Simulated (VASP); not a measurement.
Method: PBEsol GGA, VASP's PBE PAW potentials (set 64) (plane waves; VASP).

Gaps are without spin-orbit coupling.

**Question.** Order these relaxed crystals by band gap, smallest first: SiC, P6_3mc (186), the 4H polytype; LiNbO3, R-3c (167), the high-temperature paraelectric phase, held in its symmetry (the ground state is ferroelectric R3c); FeS2, Pa-3 (205); LiBr, Fm-3m (225).

**Answer.** FeS2, Pa-3 (205) (0.29 eV), SiC, P6_3mc (186) (2.11 eV), LiNbO3, R-3c (167) (2.54 eV), LiBr, Fm-3m (225) (4.98 eV)
